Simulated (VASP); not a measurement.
VASP runs on MoS$_{2}$ (space group P4_2/mnm) share one base input (PBE GGA, plane waves, VASP's PBE PAW potentials (set 64)) and change the settings named in each case.

INCAR:
```
SYSTEM = MoS2
PREC = Accurate; ENCUT = 300; LREAL = .False.
LASPH = .True.
EDIFF = 1E-6; NELM = 100; ALGO = Normal
LMAXMIX = 4
ISMEAR = 0; SIGMA = 0.2
GGA = PE
ISIF = 2
LWAVE = .False.; LCHARG = .False.
```

File POSCAR:
```
MoS2
1.0
  5.8195320000   0.0000000000   0.0000000000
  0.0000000000   5.8195320000   0.0000000000
  0.0000000000   0.0000000000   3.7478080000
Mo S
2 4
Cartesian
  0.0000000000   0.0000000000   0.0000000000
  2.9097660000   2.9097660000   1.8739040000
  1.7747244787   1.7747244787   0.0000000000
  4.6844904787   1.1350415213   1.8739040000
  1.1350415213   4.6844904787   1.8739040000
  4.0448075213   4.0448075213   0.0000000000
```

### KPOINTS
```
Automatic mesh
0
Gamma
3 3 5
0 0 0
```

POTCAR, in this order: Mo_sv S (PBE.64 set). Program: vasp_std.

| change | E(σ→0) (eV/atom) | pressure (GPa) | largest force (eV/Å) | −TS (eV) |
|---|---|---|---|---|
| base run | -6.6881 | -10.08 | 0.246 | -0.1688 |
| GGA removed, POTCAR Mo_sv S (LDA.64 set) | -7.4605 | ? | ? | ? |
| GGA_COMPAT = .FALSE., LNONCOLLINEAR = .TRUE., LSORBIT = .TRUE., MAGMOM = 0.0 0.0 0.0 0.0 0.0 0.0 0.0 0.0 0.0 0.0 0.0 0.0 0.0 0.0 0.0 0.0 0.0 0.0, program vasp_ncl | -6.7232 | ? | ? | ? |
| KPOINTS 3×3×4 Γ-centred mesh | -6.6977 | -10.23 | 0.223 | -0.1282 |
| LDAU = .TRUE., LDAUJ = 0 0, LDAUL = 2 -1, LDAUTYPE = 2, LDAUU = 2.0 0 | -5.9122 | -9.28 | 0.341 | -0.1576 |

Problem. Complete the blanks.

Solution. 
- GGA_COMPAT = .FALSE., LNONCOLLINEAR = .TRUE., LSORBIT = .TRUE., MAGMOM = 0.0 0.0 0.0 0.0 0.0 0.0 0.0 0.0 0.0 0.0 0.0 0.0 0.0 0.0 0.0 0.0 0.0 0.0, program vasp_ncl, pressure (GPa): -10.02
- GGA_COMPAT = .FALSE., LNONCOLLINEAR = .TRUE., LSORBIT = .TRUE., MAGMOM = 0.0 0.0 0.0 0.0 0.0 0.0 0.0 0.0 0.0 0.0 0.0 0.0 0.0 0.0 0.0 0.0 0.0 0.0, program vasp_ncl, largest force (eV/Å): 0.247
- GGA_COMPAT = .FALSE., LNONCOLLINEAR = .TRUE., LSORBIT = .TRUE., MAGMOM = 0.0 0.0 0.0 0.0 0.0 0.0 0.0 0.0 0.0 0.0 0.0 0.0 0.0 0.0 0.0 0.0 0.0 0.0, program vasp_ncl, −TS (eV): -0.1682
- GGA removed, POTCAR Mo_sv S (LDA.64 set), pressure (GPa): -15.96
- GGA removed, POTCAR Mo_sv S (LDA.64 set), largest force (eV/Å): 0.153
- GGA removed, POTCAR Mo_sv S (LDA.64 set), −TS (eV): -0.1677

Energies of different potentials or functionals have different zeros.  At 300 eV the pressure can carry a Pulay error.

Left out are runs that ran out of time, are held back, or changed the cell or the kind of run, fixed moments of cells without a moment, rows past the twelfth, gaps on odd meshes, pressures of charged cells and columns that move by less than the noise.

The structure was generated: MoS2 was put into an ordered model structure, which need not be its known phase. The cell was not relaxed at this level, forces remain on its atoms.
